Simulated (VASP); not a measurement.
These are rev-vdW-DF2, VASP's PBE PAW potentials (set 64) (plane waves; VASP) values and carry that method's errors.

Input for VASP

### POSCAR
```
TiSe2
1
    1.7370218490    -3.0086101630     0.0000000000
    1.7370218490     3.0086101630    -0.0000000000
   -0.0000000000     0.0000000000     6.0235941790
Ti Se
1 2
Direct
  0.0000000000   0.0000000000   0.0000000000
  0.3333330000   0.6666670000   0.2568247529
  0.6666670000   0.3333330000   0.7431752471
```

KPOINTS:
```
Automatic mesh
0
Gamma
9 9 5
0 0 0
```

**INCAR**
```
AGGAC = 0.0
ALGO = Normal
EDIFF = 1E-6
EDIFFG = -0.02
ENCUT = 520
GGA = MK
IBRION = 2
ISIF = 3
ISMEAR = 1
LASPH = T
LCHARG = F
LMAXMIX = 4
LREAL = F
LUSE_VDW = T
LWAVE = F
NELM = 100
NSW = 60
PARAM1 = 0.1234568
PARAM2 = 0.7114
PREC = Accurate
SIGMA = 0.1
SYSTEM = TiSe2
ZAB_VDW = -1.8867
```

POTCAR, in this order: Ti_sv Se (PBE.64 set). Program: vasp_std.

What VASP printed:

### OUTCAR
```
 ion  position               nearest neighbor table
   1  0.000  0.000  0.000-   2 2.53   3 2.53   3 2.53   2 2.53   3 2.53   2 2.53
   2  0.333  0.667  0.257-   1 2.53   1 2.53   1 2.53
   3  0.667  0.333  0.743-   1 2.53   1 2.53   1 2.53
  LATTYP: Found a hexagonal cell.
 ALAT       =     3.4740437557
 C/A-ratio  =     1.7338855243
 Subroutine PRICEL returns:
 Original cell was already a primitive cell.
 Subroutine GETGRP returns: Found 12 space group operations
The static configuration has the point symmetry D_3d.
The dynamic configuration has the point symmetry D_3d.
 Subroutine INISYM returns: Found 12 space group operations
 Subroutine IBZKPT returns following result:
 Found     50 irreducible k-points:

 Following reciprocal coordinates:
            Coordinates               Weight
  0.000000  0.000000  0.000000      1.000000
  0.111111  0.000000  0.000000      6.000000
  0.222222  0.000000  0.000000      6.000000
  0.333333  0.000000  0.000000      6.000000
  0.444444  0.000000  0.000000      6.000000
  0.111111  0.111111  0.000000      6.000000
  0.222222  0.111111  0.000000     12.000000
  0.333333  0.111111  0.000000     12.000000
  0.444444  0.111111  0.000000      6.000000
  0.222222  0.222222  0.000000      6.000000
  0.333333  0.222222  0.000000     12.000000
  0.333333  0.333333  0.000000      2.000000
  0.000000  0.000000  0.200000      2.000000
  0.111111  0.000000  0.200000      6.000000
  0.000000  0.111111  0.200000      6.000000
  0.222222  0.000000  0.200000      6.000000
  0.000000  0.222222  0.200000      6.000000
  0.333333  0.000000  0.200000      6.000000
  0.000000  0.333333  0.200000      6.000000
  0.444444  0.000000  0.200000      6.000000
  0.000000  0.444444  0.200000      6.000000
  0.111111  0.111111  0.200000     12.000000
  0.222222  0.111111  0.200000     12.000000
 -0.111111  0.333333  0.200000     12.000000
  0.333333  0.111111  0.200000     12.000000
 -0.111111  0.444444  0.200000     12.000000
  0.444444  0.111111  0.200000     12.000000
  0.222222  0.222222  0.200000     12.000000
  0.333333  0.222222  0.200000     12.000000
 -0.222222 -0.444444  0.200000     12.000000
  0.333333  0.333333  0.200000      4.000000
  0.000000  0.000000  0.400000      2.000000
  0.111111  0.000000  0.400000      6.000000
  0.000000  0.111111  0.400000      6.000000
  0.222222  0.000000  0.400000      6.000000
  0.000000  0.222222  0.400000      6.000000
  0.333333  0.000000  0.400000      6.000000
  0.000000  0.333333  0.400000      6.000000
  0.444444  0.000000  0.400000      6.000000
  0.000000  0.444444  0.400000      6.000000
   k-points           NKPTS =     50   k-points in BZ     NKDIM =     50   number of bands    NBANDS=     16
   number of dos      NEDOS =    301   number of ions     NIONS =      3
   total plane-waves  NPLWV =  37632
   dimension x,y,z NGX =    28 NGY =   28 NGZ =   48
   dimension x,y,z NGXF=    56 NGYF=   56 NGZF=   96
   ions per type =               1   2
   PREC   = accura    normal or accurate (medium, high low for compatibility)
   ISTART =      0    job   : 0-new  1-cont  2-samecut
   ICHARG =      2    charge: 1-file 2-atom 10-const
   ISPIN  =      1    spin polarized calculation?
   LNONCOLLINEAR =      F non collinear calculations
   LSORBIT =      F    spin-orbit coupling
   INIWAV =      1    electr: 0-lowe 1-rand  2-diag
   ENCUT  =  520.0 eV  38.22 Ry    6.18 a.u.   6.46  6.46 11.20*2*pi/ulx,y,z
   NELM   =    100;   NELMIN=  2; NELMDL= -5     # of ELM steps
   EDIFF  = 0.1E-05   stopping-criterion for ELM
   LREAL  =      F    real-space projection
...
```

**OSZICAR**
```
       N       E                     dE             d eps       ncg     rms          rms(c)
DAV:   1     0.207271073043E+03    0.20727E+03   -0.11693E+04  1600   0.148E+03
DAV:   2     0.524719651154E+01   -0.20202E+03   -0.20006E+03  1720   0.374E+02
DAV:   3    -0.152425899067E+02   -0.20490E+02   -0.20144E+02  2496   0.105E+02
DAV:   4    -0.158175843824E+02   -0.57499E+00   -0.57477E+00  1992   0.184E+01
DAV:   5    -0.158413891596E+02   -0.23805E-01   -0.23803E-01  2544   0.311E+00    0.127E+01
DAV:   6    -0.146924982690E+02    0.11489E+01   -0.46609E+01  2208   0.489E+01    0.114E+01
DAV:   7    -0.132546357623E+02    0.14379E+01   -0.29400E+01  2248   0.358E+01    0.494E+00
DAV:   8    -0.130147212221E+02    0.23991E+00   -0.35641E+00  1992   0.142E+01    0.185E+00
DAV:   9    -0.129783385090E+02    0.36383E-01   -0.31287E-01  1992   0.435E+00    0.473E-01
DAV:  10    -0.129786548164E+02   -0.31631E-03   -0.25307E-02  2056   0.130E+00    0.212E-01
DAV:  11    -0.129788024832E+02   -0.14767E-03   -0.11864E-02  2240   0.721E-01    0.146E-01
DAV:  12    -0.129784413026E+02    0.36118E-03   -0.20259E-03  2216   0.302E-01    0.371E-02
DAV:  13    -0.129784395602E+02    0.17424E-05   -0.42426E-05  1912   0.519E-02    0.196E-02
DAV:  14    -0.129784332424E+02    0.63178E-05   -0.41211E-05  2264   0.415E-02    0.343E-03
DAV:  15    -0.129784331895E+02    0.52909E-07   -0.87809E-07  1000   0.791E-03
   1 F= -.12978433E+02 E0= -.12978441E+02  d E =-.129784E+02
       N       E                     dE             d eps       ncg     rms          rms(c)
DAV:   1    -0.134249337662E+02   -0.44650E+00   -0.10310E+01  1984   0.397E+01    0.624E+00
DAV:   2    -0.135444686045E+02   -0.11953E+00   -0.11082E+01  2040   0.271E+01    0.434E+00
DAV:   3    -0.129892712266E+02    0.55520E+00   -0.34564E+00  2184   0.123E+01    0.963E-01
DAV:   4    -0.129764117515E+02    0.12859E-01   -0.12789E-01  1672   0.288E+00    0.246E-01
DAV:   5    -0.129795958112E+02   -0.31841E-02   -0.30677E-02  2496   0.985E-01    0.340E-01
DAV:   6    -0.129812323316E+02   -0.16365E-02   -0.37066E-03  2320   0.469E-01    0.193E-01
DAV:   7    -0.129823437834E+02   -0.11115E-02   -0.19501E-03  2592   0.213E-01    0.157E-01
DAV:   8    -0.129823025422E+02    0.41241E-04   -0.15682E-03  2152   0.255E-01    0.259E-02
DAV:   9    -0.129823078092E+02   -0.52671E-05   -0.40415E-05  2080   0.496E-02    0.227E-02
DAV:  10    -0.129823054910E+02    0.23182E-05   -0.37451E-05  2144   0.406E-02    0.622E-03
DAV:  11    -0.129823051007E+02    0.39034E-06   -0.25426E-06  1088   0.128E-02
   2 F= -.12982305E+02 E0= -.12982180E+02  d E =-.387191E-02
       N       E                     dE             d eps       ncg     rms          rms(c)
DAV:   1    -0.130788713616E+02   -0.96566E-01   -0.21054E+00  1952   0.177E+01    0.263E+00
DAV:   2    -0.130661912422E+02    0.12680E-01   -0.14772E+00  1952   0.103E+01    0.180E+00
DAV:   3    -0.129970261333E+02    0.69165E-01   -0.80759E-01  2224   0.565E+00    0.730E-01
DAV:   4    -0.129892424625E+02    0.77837E-02   -0.62751E-02  1808   0.227E+00    0.161E-01
DAV:   5    -0.129902087974E+02   -0.96633E-03   -0.44590E-03  2080   0.461E-01    0.122E-01
DAV:   6    -0.129906977526E+02   -0.48896E-03   -0.89350E-04  2744   0.138E-01    0.882E-02
DAV:   7    -0.129909031600E+02   -0.20541E-03   -0.42686E-04  1848   0.157E-01    0.219E-02
DAV:   8    -0.129909072694E+02   -0.41094E-05   -0.12704E-04  2328   0.675E-02    0.140E-02
DAV:   9    -0.129909085347E+02   -0.12653E-05   -0.78618E-06  1776   0.220E-02    0.380E-03
DAV:  10    -0.129909088589E+02   -0.32426E-06   -0.68067E-07   888   0.677E-03
   3 F= -.12990909E+02 E0= -.12990847E+02  d E =-.124757E-01
       N       E                     dE             d eps       ncg     rms          rms(c)
DAV:   1    -0.129967263774E+02   -0.58178E-02   -0.20432E-01  1688   0.563E+00    0.409E-01
DAV:   2    -0.129944303685E+02    0.22960E-02   -0.24320E-02  1648   0.108E+00    0.312E-01
DAV:   3    -0.129934171817E+02    0.10132E-02   -0.14303E-02  2080   0.877E-01    0.179E-01
DAV:   4    -0.129927349208E+02    0.68226E-03   -0.31682E-03  2016   0.367E-01    0.352E-02
DAV:   5    -0.129927250900E+02    0.98308E-05   -0.16459E-04  1696   0.105E-01    0.179E-02
DAV:   6    -0.129927247572E+02    0.33279E-06   -0.11251E-05  2128   0.256E-02    0.861E-03
DAV:   7    -0.129927246391E+02    0.11808E-06   -0.19640E-06  1056   0.102E-02
   4 F= -.12992725E+02 E0= -.12992618E+02  d E =-.181578E-02
       N       E                     dE             d eps       ncg     rms          rms(c)
DAV:   1    -0.129939878964E+02   -0.12631E-02   -0.51532E-02  1704   0.283E+00    0.206E-01
DAV:   2    -0.129934055652E+02    0.58233E-03   -0.63096E-03  1664   0.547E-01    0.156E-01
DAV:   3    -0.129931470027E+02    0.25856E-03   -0.35933E-03  2056   0.441E-01    0.888E-02
DAV:   4    -0.129929787978E+02    0.16820E-03   -0.77555E-04  2024   0.181E-01    0.175E-02
DAV:   5    -0.129929760820E+02    0.27158E-05   -0.39006E-05  1696   0.515E-02    0.859E-03
DAV:   6    -0.129929760410E+02    0.41057E-07   -0.25415E-06  1776   0.121E-02
   5 F= -.12992976E+02 E0= -.12992854E+02  d E =-.206718E-02
       N       E                     dE             d eps       ncg     rms          rms(c)
DAV:   1    -0.129929867876E+02   -0.10706E-04   -0.50092E-04  1672   0.280E-01    0.202E-02
DAV:   2    -0.129929815970E+02    0.51906E-05   -0.66909E-05  1712   0.560E-02    0.156E-02
DAV:   3    -0.129929787980E+02    0.27990E-05   -0.36979E-05  1960   0.443E-02    0.880E-03
DAV:   4    -0.129929772982E+02    0.14998E-05   -0.70748E-06  1864   0.175E-02    0.182E-03
DAV:   5    -0.129929772410E+02    0.57133E-07   -0.33935E-07   872   0.529E-03
   6 F= -.12992977E+02 E0= -.12992854E+02  d E =-.206838E-02
       N       E                     dE             d eps       ncg     rms          rms(c)
DAV:   1    -0.129932332334E+02   -0.25594E-03   -0.84750E-03  1648   0.915E-01    0.109E-01
DAV:   2    -0.129932531062E+02   -0.19873E-04   -0.44226E-03  2040   0.527E-01    0.929E-02
DAV:   3    -0.129930724460E+02    0.18066E-03   -0.17204E-03  2144   0.271E-01    0.281E-02
DAV:   4    -0.129930586339E+02    0.13812E-04   -0.10595E-04  2200   0.860E-02    0.105E-02
DAV:   5    -0.129930596927E+02   -0.10588E-05   -0.56774E-06  1920   0.213E-02    0.559E-03
DAV:   6    -0.129930604040E+02   -0.71135E-06   -0.17255E-06  1312   0.800E-03
   7 F= -.12993060E+02 E0= -.12992939E+02  d E =-.831630E-04
       N       E                     dE             d eps       ncg     rms          rms(c)
DAV:   1    -0.129947739633E+02   -0.17143E-02   -0.76206E-02  1640   0.275E+00    0.325E-01
DAV:   2    -0.129949263742E+02   -0.15241E-03   -0.39349E-02  2032   0.157E+00    0.276E-01
DAV:   3    -0.129933429260E+02    0.15834E-02   -0.15356E-02  2160   0.807E-01    0.836E-02
DAV:   4    -0.129932210656E+02    0.12186E-03   -0.95386E-04  2208   0.257E-01    0.319E-02
DAV:   5    -0.129932296898E+02   -0.86242E-05   -0.50205E-05  1936   0.642E-02    0.170E-02
DAV:   6    -0.129932356992E+02   -0.60094E-05   -0.18656E-05  2720   0.244E-02    0.631E-03
DAV:   7    -0.129932362406E+02   -0.54136E-06   -0.11368E-06   984   0.983E-03
   8 F= -.12993236E+02 E0= -.12993116E+02  d E =-.259000E-03
```

### OUTCAR
```
------------------------ aborting loop because EDIFF is reached ----------------------------------------
  FORCE on cell =-STRESS in cart. coord.  units (eV):
  Direction    XX          YY          ZZ          XY          YZ          ZX
  --------------------------------------------------------------------------------------
  Total       -0.0174872     -0.0174872     -0.0230493      0.0000000      0.0000000      0.0000000
  in kB       -0.4353065     -0.4353065     -0.5737640      0.0000000      0.0000000      0.0000000
  external PRESSURE =      -0.4814590 kB  Pullay stress =       0.0000000 kB
  volume of cell :       64.36
      direct lattice vectors                 reciprocal lattice vectors
     1.761069837 -3.050262502  0.000000000     0.283918326 -0.163920318 -0.000000000
     1.761069837  3.050262502  0.000000000     0.283918326  0.163920318  0.000000000
     0.000000000 -0.000000000  5.990888366    -0.000000000  0.000000000  0.166920153
  FREE ENERGIE OF THE ION-ELECTRON SYSTEM (eV)
  ---------------------------------------------------
  free  energy   TOTEN  =       -12.9932362406 eV

  energy  without entropy=      -12.9928759758  energy(sigma->0) =      -12.99311615

 reached required accuracy - stopping structural energy minimisation
```
(Selected blocks of OUTCAR.)

### CONTCAR
```
TiSe2
   1.00000000000000
     1.7610698366599675   -3.0502625022276493    0.0000000000000000
     1.7610698366599675    3.0502625022276493    0.0000000000000000
     0.0000000000000000   -0.0000000000000000    5.9908883662331043
  Ti              Se
     1     2
Direct
     1.0000000000000000    1.0000000000000000    0.0000000000000000
     0.3333330000000032    0.6666669999999968    0.2580639666645653
     0.6666669999999968    0.3333330000000032    0.7419360333354347
```

**OUTCAR**
```
 val. band max:        4.7586694514   @ k =   0.4444   0.0000   0.4000

 cond. band min:       4.8083289362   @ k =   0.0000   0.4444   0.2000


 Fermi energy:         4.8077231079

 k-point     1 :       0.0000    0.0000    0.0000
  band No.  band energies     occupation
      1     -52.5961      2.00000
      2     -28.9417      2.00000
      3     -28.9322      2.00000
      4     -28.9322      2.00000
      5      -9.1814      2.00000
      6      -7.7487      2.00000
      7      -0.5867      2.00000
      8       2.5478      2.00000
      9       2.5478      2.00000
     10       5.0113     -0.01421
     11       5.2655     -0.00000
     12       5.2655     -0.00000
     13       5.3279     -0.00000
     14       5.3279     -0.00000
     15       5.4122     -0.00000
     16       8.0768      0.00000

 k-point     2 :       0.1111    0.0000    0.0000
  band No.  band energies     occupation
      1     -52.5952      2.00000
      2     -28.9431      2.00000
      3     -28.9393      2.00000
      4     -28.9347      2.00000
      5      -9.0481      2.00000
      6      -7.7026      2.00000
      7      -0.4074      2.00000
      8       2.2429      2.00000
      9       2.5828      2.00000
     10       4.0421      2.00000
     11       4.5823      2.00647
     12       4.9260     -0.07034
     13       5.3043     -0.00000
     14       5.8143     -0.00000
     15       5.8907     -0.00000
     16       7.7880      0.00000

 k-point     3 :       0.2222    0.0000    0.0000
  band No.  band energies     occupation
      1     -52.5928      2.00000
      2     -28.9703      2.00000
      3     -28.9409      2.00000
      4     -28.9334      2.00000
      5      -8.6782      2.00000
      6      -7.5860      2.00000
      7       0.1016      2.00000
      8       1.6099      2.00000
      9       2.3851      2.00000
     10       2.6441      2.00000
     11       3.9684      2.00000
     12       4.2704      2.00000
     13       5.1486     -0.00002
...
```

Energy and stress use the plane-wave basis of the starting cell.

The compound is TiSe2 in the 1T layered structure. This run relaxes it. Symmetry was kept, so distortions that lower it aren't found.
